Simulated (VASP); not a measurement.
A convergence study with VASP on Dy (hcp): a few settings are varied, all else stays as given below, so the limit is that of these other settings. The cell's lengths are 1 % over those of the tabulated start and one atom is moved, so it is off equilibrium.

```xyz
2
Lattice="1.8130 -3.1401 0.0000 1.8130 3.1401 0.0000 0.0000 0.0000 5.7065" Properties=species:S:1:pos:R:3 pbc="T T T"
Dy     1.8130     1.0467     1.4266
Dy     1.8735    -1.0467     4.2799
```

Level of theory: PBE GGA, VASP's PBE PAW potentials (set 64) (plane waves; VASP 6.6.1). The last row used: 900 eV cut-off, 10×10×5 Γ-centred mesh, first-order Methfessel-Paxton smearing of 0.10 eV, potentials Dy_3.

The 4f electrons are frozen in the core of the lanthanide potential, so 4f levels and their magnetism are missing. Energies of different potentials or hybrids have different zeros.

```tsv
setting	E (eV/atom)	pressure (GPa)	plane waves
ENCUT = 300	[?]	[?]	778
ENCUT = 400	-4.5287	-0.88	1196
ENCUT = 520	-4.5290	[?]	1773
ENCUT = 700	-4.5290	-0.86	2755
ENCUT = 900	-4.5290	-0.86	4013
```

Question: What belongs in the gaps?

Answer: 
- ENCUT = 520, pressure (GPa): -0.87
- ENCUT = 300, E (eV/atom): -4.5278
- ENCUT = 300, pressure (GPa): -0.91

Left out are rungs that failed or repeat a setting and relaxations that didn't move; long series are thinned to 24 rows.

The compound is Dy in the hcp structure. The cell was not relaxed at this level, it is distorted from the ideal structure.
